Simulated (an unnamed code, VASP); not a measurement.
# InP in two plane-wave programs, part 2 of 2

Wanted: the spread between two codes on one cell, functional and k mesh. The cell is taken from a series of runs on this material, whose earlier steps may have relaxed, scaled, displaced or heated it; both programs get it as it stands.

VASP 6.6.1 and the unnamed code.

So far: Set-up; VASP: relaxation of cell and atoms, PBEsol, pair 1; the unnamed code: relaxation of cell and atoms, PBEsol, pair 1; Side by side.

**5. VASP: relaxation of cell and atoms, PBEsol, pair 2**

Level of this step: PBEsol; plane waves and PAW (In_d, P) (VASP).

The relaxed volume is the usual yardstick between codes: in a stiff, nearly cubic crystal its relative difference is about their pressure difference at one cell divided by the bulk modulus. This pair takes another cell of the material, with 8 atoms against 4 for the pair before.

Input file INCAR:

```
SYSTEM = InP
PREC = Accurate
ENCUT = 500
EDIFF = 1E-07
NELM = 120
ISMEAR = -1
SIGMA = 0.02
LREAL = .FALSE.
ALGO = Normal
GGA = PS
NBANDS = 44
LORBIT = 11
LWAVE = .FALSE.
LCHARG = .FALSE.
ISIF = 3
IBRION = 2
NSW = 80
EDIFFG = -0.005
LASPH = .TRUE.
GGA_COMPAT = .FALSE.
NELMIN = 4
EFERMI = MIDGAP
KPAR = 4
```

Input file POSCAR:

```
InP
1.0
    4.1500000000      0.0000000000      0.0000000000
   -2.0750000000      3.5940054300      0.0000000000
    0.0000000000      0.0000000000     13.5600000000
In P
4 4
Direct
    0.6666666567      0.3333333233      0.0000000000
    0.9999999900      0.9999999900      0.2500000000
    0.3333333233      0.6666666567      0.5000000000
    0.9999999900      0.9999999900      0.7500000000
    0.6666666567      0.3333333233      0.1875000000
    0.9999999900      0.9999999900      0.4375000000
    0.3333333233      0.6666666567      0.6875000000
    0.9999999900      0.9999999900      0.9375000000
```

Input file KPOINTS:

```
Automatic mesh
0
Gamma
8 8 3
0 0 0
```

PAW data sets: In_d and P (PBE family, release 64).

Command:

```bash
$ mpirun -np 4 vasp_std
```

Numbers of over 12 decimals in the logs are rounded to 6 here.

The log of the run:

```text
[banner, memory and clock lines left out]
running    4 mpi-ranks, on    1 nodes
[...]
[... a notice as in an earlier step ...]

 LDA part: xc-table for (Slater+PW92), standard interpolation
 POSCAR, INCAR and KPOINTS ok, starting setup
[...]
entering main loop
       N       E                     dE             d eps       ncg     rms          rms(c)
DAV:   1     0.689558226290E+03    0.68956E+03   -0.31710E+04  1760   0.184E+03
DAV:   2     0.568150197925E+02   -0.63274E+03   -0.62029E+03  1760   0.469E+02
DAV:   3    -0.326402043268E+02   -0.89455E+02   -0.87391E+02  2068   0.192E+02
DAV:   4    -0.380066283477E+02   -0.53664E+01   -0.53396E+01  2204   0.460E+01
[...]
DAV:  13    -0.366053870989E+02   -0.15342E-05   -0.99726E-06  2432   0.243E-02    0.146E-02
DAV:  14    -0.366053863399E+02    0.75902E-06   -0.70299E-06  2444   0.200E-02    0.531E-03
DAV:  15    -0.366053863988E+02   -0.58932E-07   -0.55899E-07  1832   0.392E-03
   1 F= -.36605386E+02 E0= -.36605386E+02  d E =-.366054E+02
[... from here on, the cycles between the ionic steps are left out ...]
   2 F= -.36606236E+02 E0= -.36606236E+02  d E =-.849193E-03
   3 F= -.36606335E+02 E0= -.36606335E+02  d E =-.948460E-03
   4 F= -.36606451E+02 E0= -.36606451E+02  d E =-.116480E-03
   5 F= -.36606469E+02 E0= -.36606469E+02  d E =-.133735E-03
   6 F= -.36606469E+02 E0= -.36606469E+02  d E =-.133799E-03
   7 F= -.36606475E+02 E0= -.36606475E+02  d E =-.677857E-05
 trial-energy change:   -0.000007  1 .order   -0.000007   -0.000009   -0.000005
 step:   2.1451(harm=  2.1451)  dis= 0.00078  next Energy=   -36.606478 (dE=-0.917E-05)
 reached required accuracy - stopping structural energy minimisation
```

Parts of OUTCAR (step 5):

```text
  Total       -0.0054807     -0.0054807      0.0093875      0.0000000      0.0000000      0.0000000
  in kB       -0.0432605     -0.0432605      0.0740971      0.0000000      0.0000000      0.0000000
  external PRESSURE =      -0.0041413 kB  Pullay stress =       0.0000000 kB

 POSITION                                       TOTAL-FORCE (eV/Angst)
 -----------------------------------------------------------------------------------
      2.07624      1.19872     13.59225        -0.000000     -0.000000      0.003465
      2.07624      3.59616      3.39964         0.000000      0.000000     -0.000745
     -0.00000      2.39744      6.79583         0.000000      0.000000      0.003465
      2.07624      3.59616     10.19606        -0.000000      0.000000     -0.000745
      2.07624      1.19872      2.55191        -0.000000      0.000000     -0.001948
      2.07624      3.59616      5.94279        -0.000000     -0.000000     -0.000771
     -0.00000      2.39744      9.34833         0.000000     -0.000000     -0.001948
      2.07624      3.59616     12.73921        -0.000000      0.000000     -0.000771
 -----------------------------------------------------------------------------------
    total drift:                                0.000048      0.000084      0.000453

  FREE ENERGIE OF THE ION-ELECTRON SYSTEM (eV)
  ---------------------------------------------------
  free  energy   TOTEN  =       -36.6064754363 eV

  energy  without entropy=      -36.6064754336  energy(sigma->0) =      -36.60647543

[... 1 part as in an earlier step ...]

[... 3 further parts left out ...]
[key lines of the parts left out:]
E-fermi :   5.3340
```

**6. The unnamed code: relaxation of cell and atoms, PBEsol, pair 2**

The same cell, functional, mesh and smearing now go to the unnamed code.

The cell is taken from a series of runs on this material, whose earlier steps may have relaxed, scaled, displaced or heated it; both programs get it as it stands.

Input file input.yaml:

```yaml
crystal:
  lattice:
    - [4.15, 0.0, 0.0]
    - [-2.075, 3.59400543, 0.0]
    - [0.0, 0.0, 13.56]
  atoms:
    - { symbol: In, position: [0.66666667, 0.33333333, 0.0] }
    - { symbol: In, position: [0.0, 0.0, 0.25] }
    - { symbol: In, position: [0.33333333, 0.66666667, 0.5] }
    - { symbol: In, position: [0.0, 0.0, 0.75] }
    - { symbol: P, position: [0.66666667, 0.33333333, 0.1875] }
    - { symbol: P, position: [0.0, 0.0, 0.4375] }
    - { symbol: P, position: [0.33333333, 0.66666667, 0.6875] }
    - { symbol: P, position: [0.0, 0.0, 0.9375] }
kpoints:
  mp_grid: { grid: [8, 8, 3] }
scf:
  occupations: { method: fermi_dirac, width: 0.02 }
hamiltonian:
  xc: pbesol
  pseudopotentials: { kind: paw, paw: { folder: soft_1 }, xc_functional: pbe }
basis:
  ecutwfc: 600
output:
  forces: true
  stress: true
relax:
  f_tol: 0.005
  max_steps: 70
  cell: { stress_tol: 0.02, p_target: 0 }
```

Command:

```bash
$ dft run input.yaml --threads 4 --pin off --max-ram 10240MiB --backend cpu --events-out ev --progress --plain --runs-dir out
```

The log of the run:

```text
[...]
Crystal: 8 atoms, lattice volume = 202.249 Å³
Basis set: ecut = 600 eV, 6769 PW (Γ), exchange–correlation on 72×72×240 points (8 copies of the dense FFT grid, shifted against one another)
Bands: 44, of which v1, the nominal top of the filled ones, is band 36 counted from 1 (35 counted from 0)
Symmetry: 12 space group operations
[...]
- [2.5324303331993042e-18, 0, 13.596319]
  atoms:
    - { symbol: In, position: [0.666667, 0.333333, -1.353602519802389e-5] }
    - { symbol: In, position: [0, 0, 0.250113] }
    - { symbol: In, position: [0.333333, 0.666667, 0.499986] }
    - { symbol: In, position: [0, 0, 0.750113] }
    - { symbol: P, position: [0.666667, 0.333333, 0.187720] }
    - { symbol: P, position: [0, 0, 0.437180] }
    - { symbol: P, position: [0.333333, 0.666667, 0.687720] }
    - { symbol: P, position: [0, 0, 0.937180] }
[key lines of the parts left out:]
SCF converged after 6 iterations
Free energy (F): -25063.695705 eV
Fermi energy:    7.147293 eV
P = ⅓ Tr σ = -0.0008 GPa (-0.008 kbar)
```

Together with a second run for the bands and any earlier pass of the relaxation (not shown), it took 65 s on 4 threads of Arm Neoverse N1, shared host.

**7. Side by side**

The two programs side by side:

```tsv
quantity	unnamed code	VASP	difference
volume (Å³)	203.07	202.98	+0.04 %
edge a after relaxation, in the typed setting (Å)	4.153	4.152	+0.01 %
edge c after relaxation, in the typed setting (Å)	13.596	13.593	+0.03 %
```

**8. The unnamed code: relaxation of cell and atoms, PBEsol, pair 3**

The relaxed volume is the usual yardstick between codes: in a stiff, nearly cubic crystal its relative difference is about their pressure difference at one cell divided by the bulk modulus. This pair takes another cell of the material, with 12 atoms against 8 for the pair before.

The cell is taken from a series of runs on this material, whose earlier steps may have relaxed, scaled, displaced or heated it; both programs get it as it stands.

input.yaml, the sections that differ from step 6:

```yaml
crystal:
  lattice:
    - [4.15, 0.0, 0.0]
    - [-2.075, 3.59400543, 0.0]
    - [0.0, 0.0, 20.34]
  atoms:
    - { symbol: In, position: [0.0, 0.0, 0.0] }
    - { symbol: In, position: [0.33333333, 0.66666667, 0.16666667] }
    - { symbol: In, position: [0.66666667, 0.33333333, 0.33333333] }
    - { symbol: In, position: [0.0, 0.0, 0.5] }
    - { symbol: In, position: [0.66666667, 0.33333333, 0.66666667] }
    - { symbol: In, position: [0.33333333, 0.66666667, 0.83333333] }
    - { symbol: P, position: [0.0, 0.0, 0.125] }
    - { symbol: P, position: [0.33333333, 0.66666667, 0.29166667] }
    - { symbol: P, position: [0.66666667, 0.33333333, 0.45833333] }
    - { symbol: P, position: [0.0, 0.0, 0.625] }
    - { symbol: P, position: [0.66666667, 0.33333333, 0.79166667] }
    - { symbol: P, position: [0.33333333, 0.66666667, 0.95833333] }
kpoints:
  mp_grid: { grid: [8, 8, 2] }
# scf, hamiltonian, basis, output, relax: as in step 6
```

The log of the run:

```text
[...]
Crystal: 12 atoms, lattice volume = 303.374 Å³
Basis set: ecut = 600 eV, 10143 PW (Γ), exchange–correlation on 72×72×360 points (8 copies of the dense FFT grid, shifted against one another)
Bands: 66, of which v1, the nominal top of the filled ones, is band 54 counted from 1 (53 counted from 0)
Symmetry: 12 space group operations
[...]
k-points: 20 of 128
[...]
- { symbol: In, position: [0.666667, 0.333333, 0.666798] }
    - { symbol: In, position: [0.333333, 0.666667, 0.833280] }
    - { symbol: P, position: [0, 0, 0.125207] }
    - { symbol: P, position: [0.333333, 0.666667, 0.291626] }
    - { symbol: P, position: [0.666667, 0.333333, 0.458110] }
    - { symbol: P, position: [0, 0, 0.625207] }
    - { symbol: P, position: [0.666667, 0.333333, 0.791626] }
    - { symbol: P, position: [0.333333, 0.666667, 0.958110] }
[key lines of the parts left out:]
SCF converged after 6 iterations
Free energy (F): -37595.552518 eV
Fermi energy:    7.131643 eV
P = ⅓ Tr σ = -0.0024 GPa (-0.024 kbar)
```

Together with a second run for the bands and any earlier pass of the relaxation (not shown), it took 90 s on 4 threads of Arm Neoverse V1, shared host.

**9. VASP: relaxation of cell and atoms, PBEsol, pair 3**

The same cell, functional, mesh and smearing now go to VASP, with its own data sets.

Edit INCAR of step 5 so:

```diff
@@ -10,3 +10,3 @@
 GGA = PS
-NBANDS = 44
+NBANDS = 66
 LORBIT = 11
```

Input file POSCAR:

```
InP
1.0
    4.1500000000      0.0000000000      0.0000000000
   -2.0750000000      3.5940054300      0.0000000000
    0.0000000000      0.0000000000     20.3400000000
In P
6 6
Direct
    0.0000000000      0.0000000000      0.0000000000
    0.3333333333      0.6666666667      0.1666666700
    0.6666666667      0.3333333333      0.3333333300
    0.0000000000      0.0000000000      0.5000000000
    0.6666666667      0.3333333333      0.6666666700
    0.3333333333      0.6666666667      0.8333333300
    0.0000000000      0.0000000000      0.1250000000
    0.3333333333      0.6666666667      0.2916666700
    0.6666666667      0.3333333333      0.4583333300
    0.0000000000      0.0000000000      0.6250000000
    0.6666666667      0.3333333333      0.7916666700
    0.3333333333      0.6666666667      0.9583333300
```

Input file KPOINTS:

```
Automatic mesh
0
Gamma
8 8 2
0 0 0
```

Command:

```bash
$ mpirun -np 4 vasp_std
```

The log of the run:

```text
[banner, memory and clock lines left out]
running    4 mpi-ranks, on    1 nodes
[...]
[... a notice as in an earlier step ...]

 LDA part: xc-table for (Slater+PW92), standard interpolation
 POSCAR, INCAR and KPOINTS ok, starting setup
[...]
entering main loop
       N       E                     dE             d eps       ncg     rms          rms(c)
DAV:   1     0.112157322391E+04    0.11216E+04   -0.46302E+04  2648   0.184E+03
DAV:   2     0.123597974540E+03   -0.99798E+03   -0.97215E+03  2640   0.494E+02
DAV:   3    -0.443664440127E+02   -0.16796E+03   -0.16121E+03  3002   0.212E+02
DAV:   4    -0.568054318165E+02   -0.12439E+02   -0.12304E+02  3264   0.557E+01
[...]
DAV:  14    -0.549174100798E+02    0.29722E-06   -0.23292E-06  3696   0.130E-02    0.122E-02
DAV:  15    -0.549174097852E+02    0.29463E-06   -0.79399E-07  3000   0.350E-03    0.659E-03
DAV:  16    -0.549174097512E+02    0.33977E-07   -0.66033E-08  1896   0.145E-03
   1 F= -.54917410E+02 E0= -.54917410E+02  d E =-.549174E+02
[... from here on, the cycles between the ionic steps are left out ...]
   2 F= -.54918391E+02 E0= -.54918391E+02  d E =-.980794E-03
   3 F= -.54918593E+02 E0= -.54918593E+02  d E =-.118337E-02
   4 F= -.54918593E+02 E0= -.54918593E+02  d E =-.118347E-02
   5 F= -.54918713E+02 E0= -.54918713E+02  d E =-.119543E-03
   6 F= -.54918753E+02 E0= -.54918753E+02  d E =-.159538E-03
   7 F= -.54918784E+02 E0= -.54918784E+02  d E =-.315858E-04
   8 F= -.54918790E+02 E0= -.54918790E+02  d E =-.369774E-04
[...]
reached required accuracy - stopping structural energy minimisation
```

From OUTCAR (step 9):

```text
  Total       -0.0345526     -0.0345526     -0.0258180      0.0000000      0.0000000      0.0000000
  in kB       -0.1817532     -0.1817532     -0.1358076      0.0000000      0.0000000      0.0000000
  external PRESSURE =      -0.1664380 kB  Pullay stress =       0.0000000 kB

 POSITION                                       TOTAL-FORCE (eV/Angst)
 -----------------------------------------------------------------------------------
     -0.00000      0.00000     20.38207         0.000000      0.000000     -0.000067
     -0.00000      2.39828      3.39975         0.000000      0.000000      0.000070
      2.07697      1.19914      6.79319         0.000000      0.000000     -0.002563
     -0.00000      0.00000     10.19083        -0.000000      0.000000     -0.000067
      2.07697      1.19914     13.59099        -0.000000     -0.000000      0.000070
     -0.00000      2.39828     16.98443        -0.000000      0.000000     -0.002563
     -0.00000      0.00000      2.55194         0.000000      0.000000      0.000721
     -0.00000      2.39828      5.94402         0.000000      0.000000      0.001357
      2.07697      1.19914      9.33743        -0.000000      0.000000      0.000482
     -0.00000      0.00000     12.74318         0.000000      0.000000      0.000721
      2.07697      1.19914     16.13526        -0.000000      0.000000      0.001357
     -0.00000      2.39828     19.52868        -0.000000     -0.000000      0.000482
 -----------------------------------------------------------------------------------
    total drift:                               -0.000001     -0.000002      0.000138

  FREE ENERGIE OF THE ION-ELECTRON SYSTEM (eV)
  ---------------------------------------------------
  free  energy   TOTEN  =       -54.9187897382 eV

  energy  without entropy=      -54.9187897322  energy(sigma->0) =      -54.91878974

[... 1 part as in an earlier step ...]

[... 3 further parts left out ...]
[key lines of the parts left out:]
E-fermi :   5.3160
```

**10. Comparison**

The two programs side by side:

```tsv
quantity	unnamed code	VASP	difference
volume (Å³)	304.65	304.59	+0.02 %
edge a after relaxation, in the typed setting (Å)	4.154	4.154	+0.01 %
edge c after relaxation, in the typed setting (Å)	20.383	20.383	+0.00 %
```

**11. What came out**

| Quantity | Value |
| --- | --- |
| difference in volume (relaxation of cell and atoms, PBEsol, pair 1) | 0.065 % |
| difference in volume (relaxation of cell and atoms, PBEsol, pair 2) | 0.043 % |
| difference in volume (relaxation of cell and atoms, PBEsol, pair 3) | 0.022 % |

What this shows: The difference in volume is 0.065 % (relaxation of cell and atoms, PBEsol, pair 1), within the 1.2 % picked in this series as the mark of a large difference, as far as the stopping tolerances let one tell. VASP runs on this material, other cells and data sets included, that failed, so that no pair exists: relaxation of cell and atoms, PBEsol (timeout). 2 further pairs of this series are not shown here. How closely two codes agree says nothing of how well the functional describes the real material.

[Lines on the potential files, build, host, timing and source positions are cut from VASP's logs without a mark.]

[Logs are printed without paths, hosts, clocks, repeated set-up lines and the standing remarks that a program may print on its own settings, such as how far it seeks lower states.]

[Hosts, paths, dates, database ids (printed as entryN), source tags and the programs' standing remarks are cut or masked in the printed files.]

[VASP runs that did not converge can be left out without a line of their own.]
